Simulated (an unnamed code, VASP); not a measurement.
# NbW (Nb-W-W-Nb stack, (111) layers) in two plane-wave programs

Aim: how closely do two programs agree when they are given the same cell, functional and k mesh? Of the first pair: The structure shown is the start of the unnamed-code relaxation below; VASP solves that cell, so the two are compared at the walk's first step.

Method: plane waves, with VASP 6.6.1 beside it; PBEsol, in the unnamed code.

## (1) The structure

The cell holds 4 atoms: 2 Nb and 2 W. Cell: a = 2.815 Å, b = 2.815 Å, c = 37.592 Å, α = 90.0°, β = 90.0°, γ = 120.0°. It derives from NbW. Vacuum lies along c. The height across the vacuum is the one that the program set for its solve, not the one typed.

## (2) the unnamed code: relaxation, PBEsol

The unnamed code runs on its PAW soft_1 files.

The two programs are compared at the cell with which this relaxation starts, whose forces are those of its first step.

input.yaml reads:

```yaml
crystal:
  lattice:
    - [2.81524, 0.0, 0.0]
    - [-1.40762, 2.43807, 0.0]
    - [0.0, 0.0, 17.8959]
  atoms:
    - { symbol: Nb, position: [0.0, 0.0, 0.30733294] }
    - { symbol: W, position: [0.33333333, 0.66666667, 0.43577765] }
    - { symbol: W, position: [0.66666667, 0.33333333, 0.56422235] }
    - { symbol: Nb, position: [0.0, 0.0, 0.69266706] }
  periodic: [true, true, false]
kpoints:
  mp_grid: { grid: [9, 9, 1] }
hamiltonian:
  xc: pbesol
  pseudopotentials: { kind: paw, paw: { folder: soft_1 }, xc_functional: pbe }
scf:
  occupations: { method: gaussian, width: 0.1 }
output:
  forces: true
  stress: true
  eigenvalues: true
relax:
  adjacent_minimum: "off"
  f_tol: 0.05
  max_steps: 80
  cell: { stress_2d_tol: 0.02 }
```

On the command line:

```console
dft run input.yaml --threads 4 --pin off --max-ram 12288MiB --backend cpu --events-out ev --progress --plain --runs-dir out
```

Numbers of over 12 decimals in the logs are rounded to 6 here.

Output:

```text
Warning: crystal.periodic: the lattice vector that does not repeat stood 0.000° off the slab's normal, 17.896 Å along it as the deck builds it. The run solves the slab on a vector along the normal, 37.592 Å long, with every atom where it was (on the deck's vector they left 11.00 Å outside them, and the widest stretch free of ions among them is 2.30 Å). A fractional position that the run reports is one of the run's ce [...]
The last accepted step is kept in <dir> (removed where the run ends without a failure and the disk answers)
crystal.periodic: the lattice vector that does not repeat stood 0.000° off the slab's normal, 17.896 Å along it as the deck builds it. The run solves the slab on a vector along the normal, 37.592 Å long, with every atom where it was (on the deck's vector they left 11.00 Å outside them, and the widest stretch free of ions among them is 2.30 Å). A fractional position that the run reports is one of the run's cell, which [...]
Engine: dft, aarch64-unknown-linux-gnu
Pseudopotentials: kind: paw
Pseudopotential: Nb, paw, valence charge 13, recommended cutoff 420 eV (normal), soft_1/Nb.paw
Pseudopotential: W, paw, valence charge 14, recommended cutoff 420 eV (normal), soft_1/W.paw
Functional definition: PBEsol
  exchange = pbesol_x
  correlation = pbesol_c
Crystal: 4 atoms, lattice volume = 258.021 Å³
Basis set: ecut = 420 eV, 5081 PW (Γ), exchange–correlation on 40×40×512 points (8 copies of the dense FFT grid, shifted against one another)
Bands: 33, of which v1, the nominal top of the filled ones, is band 27 counted from 1 (26 counted from 0)
Symmetry: 12 space group operations
Space group: P-3m1 (ITA 164), of the structure as read, at distance tolerance 6.4e-5 Å
k-points: 12 of 81
Non-local potential: Nb, projectors of the file, l = 0: 3, l = 1: 2, l = 2: 2, l = 3: 1
Non-local potential: W, projectors of the file, l = 0: 3, l = 1: 2, l = 2: 2, l = 3: 1
PAW form: soft (Blöchl's): semilocal exchange-correlation on the pseudo side does not see the compensation charge
PAW frozen core: Nb, regenerated for the run's functional, and the local potential with it (the file was generated under x = pbe(κ = 0.804, μ = 0.219515), c = pbe(β = 0.066725))
PAW frozen core: W, regenerated for the run's functional, and the local potential with it (the file was generated under x = pbe(κ = 0.804, μ = 0.219515), c = pbe(β = 0.066725))
PAW one-centre angular grid: Nb, 590 points (default); XC on 64 Gauss nodes
PAW one-centre angular grid: W, 590 points (default); XC on 64 Gauss nodes
Initial density: superposition of atomic densities (neutral atoms: chi_scale 0, normalization atom)
Initial wavefunctions: pseudopotential atomic-orbital guess
Functional: x = pbesol(κ = 0.804, μ = 0.123457), c = pbesol(β = 0.046)
[...]
Crystal: 4 atoms, lattice volume = 246.782 Å³
Basis set: ecut = 420 eV, 4811 PW (Γ), exchange–correlation on 40×40×512 points (8 copies of the dense FFT grid, shifted against one another)
iter 1 solved again at ethr=4.87e-6 eV; its pass at ethr=3.10e-3 eV (dr2=2.63e-3 eV) is discarded
SCF iter   1: F=—  HF=-29502.691832 eV  |F-HF|=—  |Δ(HF+E_count)|=         —  Δρ=4.33e-4  dr2=2.63e-3  ethr=4.87e-6  ⟨swp⟩=3.8  Hψ=2741  notcnv=0
preconditioner: auto → LDOS  [metal: Δε(μ)=0.045 eV  Ē_g=4.013 eV  σ=0.100 eV  W_gap=0.25  n_scr=24 (ndim 8)  ℏωp=11.1 eV  f_vac=0.678  D(μ)=5.68/eV (n_scr^D=24)  β→1.0]
SCF iter   2: F=—  HF=-29502.691684 eV  |F-HF|=—  |Δ(HF+E_count)|=   1.49e-4  Δρ=2.67e-4  dr2=6.37e-4  ethr=4.87e-6  ⟨swp⟩=3.3  Hψ=741  notcnv=0
SCF iter   3: F=—  HF=-29502.691651 eV  |F-HF|=—  |Δ(HF+E_count)|=   3.26e-5  Δρ=6.36e-5  dr2=7.27e-5  ethr=1.18e-6  ⟨swp⟩=3.1  Hψ=717  notcnv=0
SCF iter   4: F=—  HF=-29502.691865 eV  |F-HF|=—  |Δ(HF+E_count)|=   2.14e-4  Δρ=1.78e-5  dr2=1.92e-6  ethr=1.35e-7  ⟨swp⟩=3.6  Hψ=748  notcnv=0
SCF iter   5: F=-29502.691866 eV  HF=-29502.691866 eV  |F-HF|=9.28e-8  |Δ(HF+E_count)|=   4.08e-7  Δρ=5.79e-6  dr2=1.64e-7  ethr=7.41e-10  ⟨swp⟩=14.0  Hψ=2608  notcnv=0
SCF 7 converged in 5 iterations: F = -29502.691866 eV  dr2 = 1.64e-7
relax step   7: F+E_penalty+E_count = -29502.69186568 eV  Δ(F+E_penalty+E_count) = -9.343e-4 eV  max|allowed force component| = 1.944e-2 eV/Å  Δτ_max = 0.0066 Å  P = +0.724 N/m  Ω = 246.782 Å³  energy of the carried Pulay correction = +7.683e-4 eV  fix = [c, alpha, beta]  reactions: c +0.000 N/m  (5 SCF iters, dr2 threshold 4.00e-7 eV, accepted)
[...]
relax step   8: F+E_penalty+E_count = -29502.69218123 eV  Δ(F+E_penalty+E_count) = -3.156e-4 eV  max|allowed force component| = 4.364e-3 eV/Å  Δτ_max = 0.0025 Å  P = +0.017 N/m  Ω = 247.240 Å³  energy of the carried Pulay correction = +7.363e-4 eV  fix = [c, alpha, beta]  reactions: c +0.000 N/m  (4 SCF iters, dr2 threshold 4.00e-7 eV, accepted)
[...]
relax step   9: F+E_penalty+E_count = -29502.69150469 eV  Δ(F+E_penalty+E_count) = +6.765e-4 eV  max|allowed force component| = 4.319e-3 eV/Å  Δτ_max = 0.0000 Å  P = +0.012 N/m  Ω = 247.240 Å³  fix = [c, alpha, beta]  reactions: c +0.000 N/m  stress off target by 1.17e-2 N/m on what of the cell is left free  SCF on the basis re-selected at this cell (its energy is not comparable with the rows above)  (8 SCF iters)
basis re-selected at this cell: Δ(F+E_penalty+E_count) = +6.765e-4 eV, ΔP = -0.006 N/m vs the last step (what re-selecting the basis moved, of the pressure what is left beyond the Pulay correction that the steps carried, after the strain that the cell walked since its last selection, with what the two solves' SCF thresholds leave and, on support functions, any second-order correction that the steps lacked; it is no m [...]
SCF converged after 8 iterations
Free energy (F): -29502.691505 eV
Harris-Foulkes:  -29502.691505 eV  (|F-HF|=8.73e-11)
Internal energy: -29502.663611 eV  (E = F + TS)
E sigma→0 (E₀):  -29502.677558 eV
Entropy (-TS):   -0.027894 eV (-6.974 meV/atom)
Fermi energy:    -5.056219 eV
--- Per-component energies (eV) ---
  E_band       = -1655.733916
  E_kinetic    = 1591.725828
  E_local      = -251371.862222  (includes V_loc(G=0)·N_el)
  E_nonlocal   = 150.950830
  E_hartree    = 124701.379317
  E_xc         = -859.755692
  E_vxc        = -860.661155  (∫ρ·V_xc dr)
  E_paw        = -22956.490007  (= ΣΔE_a)
  E_vpaw       = -568.646432  (= ΣTr[D̂ρ^β])
  E_aug_tail   = 0.000385  (compensation charges beyond the density's cutoff)
  E_ewald      = 119240.566816
  E_core_change = 0.821135  (= ΣΔE_core)
  E_smearing   = -0.027894  (= −TS)
  E_closure    = -0.000000  (closes the sum)
  Σ components = -29502.691505   (vs F -29502.691505, Δ=0.00e0)
--- Forces (eV/Å), atoms counted from 1 ---
  atom   1  Nb     0.00000000     0.00000000     0.00013635
  atom   2  W      0.00000000     0.00000000    -0.00431861
  atom   3  W     -0.00000000    -0.00000000     0.00431861
  atom   4  Nb    -0.00000000     0.00000000    -0.00013635
  max |Σ_I F_I| component: 3.47e-18 eV/Å
--- 2D stress c σ (N/m, compression-positive) ---
        0.011686       0.000000       0.000000
        0.000000       0.011686       0.000000
        0.000000       0.000000       0.000000
  P = ½ c Tr σ = 0.0117 N/m
--- Band table (eV; the first three rows and the last of 12) ---
  k-point 0: bands = [... 23 lower, -5.4817, -5.4817, -5.2287, -5.2287, -5.0473, -4.6131, -4.5047, -4.5047, ... 2 higher]
  k-point 1: bands = [... 23 lower, -5.9963, -5.6119, -5.1421, -5.0045, -4.9750, -4.8945, -4.8098, -4.7887, ... 2 higher]
  k-point 2: bands = [... 23 lower, -6.4130, -5.9182, -5.4100, -5.3694, -5.2440, -4.4879, -4.0154, -3.6869, ... 2 higher]
  k-point 11: bands = [... 23 lower, -6.0749, -6.0749, -5.1377, -5.1377, -5.1069, -5.1069, -4.0225, -3.6471, ... 2 higher]
--- Relaxed structure (8 steps of the walk, 7 accepted, 1 SCFs on fresh bases) ---
  F+E_penalty+E_count = -29502.69150469 eV   max|allowed force component| = 4.319e-3 eV/Å   (the final SCF, on the basis selected at the relaxed cell)
  cell:  # Å, volume = 247.2399 Å³
    - [2.755798, 0.0, 0]
    - [-1.377899, 2.386591, 0]
    - [0, 0, 37.591801756216]
  atoms:
    - { symbol: Nb, position: [-1.4780006302739042e-17, -4.222858943639717e-18, 0.138908] }
    - { symbol: W, position: [0.333333, 0.666667, 0.205654] }
    - { symbol: W, position: [0.666667, 0.333333, 0.270404] }
    - { symbol: Nb, position: [1.4780006302739042e-17, 4.222858943639717e-18, 0.337151] }
```

Elapsed: 22 s, on 4 threads of Arm Neoverse V2, shared host; peak memory 0.69 GiB.

## (3) VASP: single point, PBEsol, start cell, pair 1

The same cell, functional, mesh and smearing now go to VASP, with its own data sets.

Lines of VASP's logs that name or quote its potential files are left out.

INCAR reads:

```
SYSTEM = NbW
PREC = Accurate
ENCUT = 520
EDIFF = 1E-06
NELM = 120
ISMEAR = 0
SIGMA = 0.1
LREAL = .FALSE.
ALGO = Normal
GGA = PS
NBANDS = 25
LASPH = .TRUE.
LORBIT = 11
LWAVE = .FALSE.
LCHARG = .FALSE.
ISIF = 2
LDIPOL = .TRUE.
IDIPOL = 3
DIPOL = 0.5 0.5 0.238
LVHAR = .TRUE.
GGA_COMPAT = .FALSE.
NELMDL = -8
KPAR = 2
```

POSCAR reads:

```
NbW
1.0
    2.8152400000      0.0000000000      0.0000000000
   -1.4076200000      2.4380700000      0.0000000000
    0.0000000000      0.0000000000     37.5918020000
Nb W
2 2
Direct
    0.0000000000      0.0000000000      0.1463084957
    0.0000000000      0.0000000000      0.3297500875
    0.3333333333      0.6666666667      0.2074556841
    0.6666666667      0.3333333333      0.2686028991
```

KPOINTS reads:

```
Automatic mesh
0
Gamma
9 9 1
0 0 0
```

Potentials, in the order of the species: Nb_sv and W (PBE family, release 64).

On the command line:

```console
mpirun -np 2 vasp_std
```

Output:

```text
[banner, memory and clock lines left out]
running    2 mpi-ranks, on    1 nodes
 distrk:  each k-point on    1 cores,    2 groups
 distr:  one band on    1 cores,    1 groups

 POSCAR found type information on POSCAR NbW
 POSCAR found :  2 types and       4 ions
|                                                                             |
|               ----> ADVICE to this user running VASP <----                  |
|                                                                             |
|     You enforced a specific xc type in the INCAR file but a different       |
|     [... a line on the potential file left out ...]
|     I HOPE YOU KNOW WHAT YOU ARE DOING!                                     |
|                                                                             |

 LDA part: xc-table for (Slater+PW92), standard interpolation
 POSCAR, INCAR and KPOINTS ok, starting setup
 FFT: planning ... GRIDC
 FFT: planning ... GRID_SOFT
 FFT: planning ... GRID
 WAVECAR not read
 entering main loop
       N       E                     dE             d eps       ncg     rms          rms(c)
DAV:   1     0.304978676105E+03    0.30498E+03   -0.18953E+04   776   0.124E+03
DAV:   2    -0.142433719042E+02   -0.31922E+03   -0.31115E+03   831   0.399E+02
DAV:   3    -0.457303893837E+02   -0.31487E+02   -0.30790E+02   973   0.993E+01
DAV:   4    -0.489833229035E+02   -0.32529E+01   -0.31783E+01   982   0.302E+01
DAV:   5    -0.490982946147E+02   -0.11497E+00   -0.11361E+00   984   0.482E+00
DAV:   6    -0.491046186711E+02   -0.63241E-02   -0.62227E-02   998   0.106E+00
DAV:   7    -0.491048605938E+02   -0.24192E-03   -0.24145E-03   934   0.164E-01
DAV:   8    -0.491048816838E+02   -0.21090E-04   -0.21073E-04  1054   0.434E-02    0.314E+01
DAV:   9    -0.495891131007E+02   -0.48423E+00   -0.34773E+01   972   0.251E+01    0.171E+01
DAV:  10    -0.812949470914E+02   -0.31706E+02   -0.29275E+02  1003   0.663E+01    0.239E+01
DAV:  11    -0.463891016381E+02    0.34906E+02   -0.15878E+02   923   0.365E+01    0.592E+00
DAV:  12    -0.458072322351E+02    0.58187E+00   -0.15397E+01   951   0.142E+01    0.218E+00
DAV:  13    -0.459411557025E+02   -0.13392E+00   -0.14631E+00   980   0.543E+00    0.187E+00
DAV:  14    -0.459417236120E+02   -0.56791E-03   -0.89836E-02   927   0.154E+00    0.176E+00
[...]
DAV:  26    -0.459188720082E+02   -0.41684E-04   -0.78411E-06   774   0.155E-02    0.834E-03
DAV:  27    -0.459188809784E+02   -0.89701E-05   -0.93150E-06   766   0.199E-02    0.616E-03
DAV:  28    -0.459188839268E+02   -0.29484E-05   -0.94214E-07   403   0.783E-03    0.176E-03
DAV:  29    -0.459188880706E+02   -0.41439E-05   -0.47344E-07   446   0.453E-03    0.119E-03
DAV:  30    -0.459188896817E+02   -0.16111E-05   -0.28526E-07   381   0.502E-03    0.227E-03
DAV:  31    -0.459188911260E+02   -0.14443E-05   -0.12949E-07   373   0.399E-03    0.143E-03
DAV:  32    -0.459188921790E+02   -0.10530E-05   -0.11821E-07   381   0.263E-03    0.248E-04
DAV:  33    -0.459188924470E+02   -0.26805E-06   -0.23856E-08   363   0.148E-03
   1 F= -.45918892E+02 E0= -.45895971E+02  d E =-.458436E-01
```

Hardware: 2 MPI ranks of AMD EPYC 7R43 (Zen 3), shared host.

[end of part 1 of 2]

[Lines on the potential files, build, host, timing and source positions are cut from VASP's logs without a mark.]

[Logs are printed without paths, hosts, clocks, repeated set-up lines and the standing remarks that a program may print on its own settings, such as how far it seeks lower states.]

[Hosts, paths, dates, database ids (printed as entryN), source tags and the programs' standing remarks are cut or masked in the printed files.]

[VASP runs that did not converge can be left out without a line of their own.]
